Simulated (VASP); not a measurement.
# B9C5 in VASP: further runs, part 2 of 2

VASP 6.6.1. Earlier steps stand in the parts before.

## Step 4: Single point, PBE

File INCAR:

```
PREC = Accurate
ENCUT = 520
EDIFF = 1E-6
ISMEAR = -1
SIGMA = 0.3447
LREAL = F
LASPH = T
NELM = 100
ALGO = Normal
ISIF = 2
LWAVE = F
LCHARG = T
GGA = PE
LELF = T
LVHAR = T
ISYM = 0
NBANDS = 36
```

File KPOINTS:

```
Automatic mesh
0
Gamma
  1 1 1
  0.25 0.25 0.25
```

File POSCAR:

```
B9C5
1.0
    4.7317320000     -0.0454910000      0.0395370000
   -0.0454910000      4.9851620000     -0.0605250000
    0.0395370000     -0.0605250000      4.8261280000
C B
5 9
Direct
   -0.3281845947      0.5093771739      0.1637864739
    0.2455392577     -0.0367377915      0.6052760224
    0.4117832033      0.2128018078      0.5316490066
    1.1093835167      0.4835819874      0.7374899927
    0.7449863424      0.8181862754      0.2180083494
    0.3592754841      0.5341917085      0.5534969811
    0.9045532516      0.9221349953      0.0249203707
   -0.1964367204     -0.4379253990      0.5319131784
   -0.0059543899      0.3290852115      1.0016185441
    0.7769539038      0.2076840936      1.2167111302
    0.0214777218      0.8038319817      0.3609352603
    1.0589919373     -0.2517824309      0.7995074942
    0.4487341035      0.3011212797      0.1634365614
    0.5964825922     -0.0264531252      0.4391292134
```

Potentials or basis: VASP PAW PBE potentials, release 64 (C, B).

Started as:

```
$ cat potpaw_PBE.64/C/POTCAR potpaw_PBE.64/B/POTCAR > POTCAR
$ mpirun -np 1 vasp_std > vasp.out
```

OUTCAR:

```text
PREC = Accurate
   ENCUT = 520
   EDIFF = 1E-6
   ISMEAR = -1
   LREAL = F
   LASPH = T
   NELM = 100
   ISIF = 2
   GGA = PE
   ISYM = 0

 ion  position               nearest neighbor table
   1  0.672  0.509  0.164-  13 1.47   5 1.59  10 1.62   8 1.90   9 1.93
   2  0.246  0.963  0.605-   3 1.51  12 1.67  11 1.76  14 1.83
   3  0.412  0.213  0.532-   2 1.51  14 1.54   6 1.63  13 1.85
   4  0.109  0.484  0.737-  12 1.37   6 1.49   9 1.59   8 1.82
   5  0.745  0.818  0.218-   7 1.30  14 1.48  11 1.49   1 1.59  10 1.95   8 2.03
   6  0.359  0.534  0.553-   4 1.49   3 1.63   8 2.11  12 2.12
   7  0.905  0.922  0.025-   5 1.30  12 1.56  10 1.79  11 1.84   9 2.07
   8  0.804  0.562  0.532-  11 1.78   4 1.82   1 1.90  12 1.99   5 2.03   6 2.11
   9  0.994  0.329  0.002-  10 1.57   4 1.59   1 1.93   7 2.07
  10  0.777  0.208  0.217-   9 1.57   1 1.62  13 1.66   7 1.79  14 1.80   5 1.95
  11  0.021  0.804  0.361-   5 1.49   2 1.76   8 1.78   7 1.84  12 2.15
  12  0.059  0.748  0.800-   4 1.37   7 1.56   2 1.67   8 1.99   6 2.12  11 2.15
[... 195 lines left out ...]

  FORCE on cell =-STRESS in cart. coord.  units (eV):
  Direction    XX          YY          ZZ          XY          YZ          ZX
  --------------------------------------------------------------------------------------
  -------------------------------------------------------------------------------------
  Total        5.9043996     16.6359618      7.2432285     -4.7911007     -3.8580760    -15.7552164
  in kB       83.1230020    234.2035065    101.9712311    -67.4498168    -54.3145587   -221.8042430
  external PRESSURE =     139.7659132 kB  Pullay stress =       0.0000000 kB

 VOLUME and BASIS-vectors are now :
 -----------------------------------------------------------------------------
  energy-cutoff  :      520.00
  volume of cell :      113.81
      direct lattice vectors                 reciprocal lattice vectors
     4.731732000 -0.045491000  0.039537000     0.211371717  0.001908093 -0.001707687
    -0.045491000  4.985162000 -0.060525000     0.001908093  0.200643059  0.002500655
     0.039537000 -0.060525000  4.826128000    -0.001707687  0.002500655  0.207250796

 POSITION                                       TOTAL-FORCE (eV/Angst)
 -----------------------------------------------------------------------------------
      3.16215      2.49885      0.78619         1.934068     -0.403125      0.950979
      1.14194      4.75421      2.87255         0.836557      0.221315     -3.016518
      1.95979      1.00994      2.56921        -2.503444     -2.192482      0.427631
      0.52473      2.36112      3.53428        -4.488892     -5.808565      1.757233
      3.49648      4.03171      1.03207        -8.747710     -6.540460      4.353063
      1.69758      2.61319      2.65312         3.918398     -2.790287     -1.486972
      4.23914      4.55434      0.10022         4.985524      7.788352     -5.947526
      3.79771      2.73328      2.56483         0.618620      0.126435      0.037678
      4.68865      1.59522      0.02719         3.157694     -0.053187     -1.575287
      3.67546      0.98688      1.06402         0.184372     -0.572129     -0.063184
      0.07933      3.98441      1.69412         4.279454      1.410305      3.419269
      0.27671      3.67891      3.81557         1.568528      7.952394     -0.668978
      2.11605      1.47083      0.78828        -4.811961      0.414933      0.693317
      2.79547      4.79958      2.08395        -0.931206      0.446500      1.119295
 -----------------------------------------------------------------------------------
    total drift:                               -0.000130      0.000215     -0.000070

  FREE ENERGIE OF THE ION-ELECTRON SYSTEM (eV)
  ---------------------------------------------------
  free  energy   TOTEN  =       -88.0562970023 eV

  energy  without entropy=      -87.0181689800  energy(sigma->0) =      -87.53723299
```

OSZICAR:

```text
N       E                     dE             d eps       ncg     rms          rms(c)
DAV:   1     0.156379734877E+03    0.15638E+03   -0.21809E+04    72   0.117E+03
DAV:   2    -0.812119159835E+02   -0.23759E+03   -0.22202E+03    96   0.250E+02
DAV:   3    -0.958595261628E+02   -0.14648E+02   -0.14281E+02   104   0.559E+01
DAV:   4    -0.960513339752E+02   -0.19181E+00   -0.19142E+00    96   0.707E+00
DAV:   5    -0.960562418010E+02   -0.49078E-02   -0.49067E-02    96   0.109E+00    0.155E+01
DAV:   6    -0.888344771612E+02    0.72218E+01   -0.12842E+01    88   0.183E+01    0.761E+00
DAV:   7    -0.881718604514E+02    0.66262E+00   -0.43787E+00    88   0.952E+00    0.383E+00
DAV:   8    -0.880587609760E+02    0.11310E+00   -0.32746E-01    88   0.292E+00    0.134E+00
DAV:   9    -0.880554936085E+02    0.32674E-02   -0.61326E-02    88   0.125E+00    0.382E-01
DAV:  10    -0.880558757510E+02   -0.38214E-03   -0.58345E-03    88   0.387E-01    0.166E-01
DAV:  11    -0.880561636578E+02   -0.28791E-03   -0.10616E-03    88   0.171E-01    0.532E-02
DAV:  12    -0.880562675002E+02   -0.10384E-03   -0.16107E-04    88   0.647E-02    0.238E-02
DAV:  13    -0.880562923600E+02   -0.24860E-04   -0.27622E-05    88   0.261E-02    0.782E-03
DAV:  14    -0.880562962773E+02   -0.39173E-05   -0.40929E-06    88   0.101E-02    0.308E-03
DAV:  15    -0.880562970023E+02   -0.72498E-06   -0.10907E-06    56   0.528E-03
   1 F= -.88056297E+02 E0= -.87537233E+02  d E =-.103813E+01
```

stdout:

```text
POSCAR found type information on POSCAR C B
 POSCAR found :  2 types and      14 ions
 scaLAPACK will be used
 LDA part: xc-table for (Slater+PW92), standard interpolation
 POSCAR, INCAR and KPOINTS ok, starting setup
 FFT: planning ... GRIDC
 FFT: planning ... GRID_SOFT
 FFT: planning ... GRID
 WAVECAR not read
 entering main loop
```

Wall time 6.7 s (1 thread of Intel Xeon 6975P-C (Granite Rapids), shared host); peak memory 0.2 GiB.

What came out:

```
Free energy            : -88.0563 eV
Pressure               : 14.0 GPa
Largest force          : 11.758 eV/Å
Band gap on the k mesh : zero (an odd number of electrons rules out a gap without spin polarisation)
```

Forces on the atoms (eV/Å):
```
C    1.934 -0.403  0.951
C    0.837  0.221 -3.017
C   -2.503 -2.192  0.428
C   -4.489 -5.809  1.757
C   -8.748 -6.540  4.353
B    3.918 -2.790 -1.487
B    4.986  7.788 -5.948
B    0.619  0.126  0.038
B    3.158 -0.053 -1.575
B    0.184 -0.572 -0.063
B    4.279  1.410  3.419
B    1.569  7.952 -0.669
B   -4.812  0.415  0.693
B   -0.931  0.447  1.119
```

Stress tensor (GPa, compression positive):
```
  8.31  -6.74 -22.18
 -6.74  23.42  -5.43
-22.18  -5.43  10.20
```

Caveat: the k points lie up to 1.33 Å⁻¹ apart, too coarse for converged energies and pressures of a metal; the atoms stand as in a frame of molecular dynamics; so wide a smearing shifts energies and pressures.

## Step 5: The runs side by side

| cell | gap on the mesh (eV) | pressure (GPa) | largest force (eV/Å) |
| --- | --- | --- | --- |
| as given, atomic positions A | none | 11.0 | 6.70 |
| as given, atomic positions B | none | 14.5 | 8.50 |
| as given, atomic positions C | none | 14.0 | 11.76 |

Alike in all rows: task single point; level PBE; potentials or basis VASP PAW PBE potentials, release 64 (C, B); no spin polarisation; k mesh 1 × 1 × 1, shifted; cutoff (eV) 520; smearing fermi-dirac 0.3447 eV.

Caveats: all runs use coarse meshes; the atoms stand as in a frame of molecular dynamics; so wide a smearing shifts energies and pressures.

Absolute energies hang on the potentials; compare differences alone.
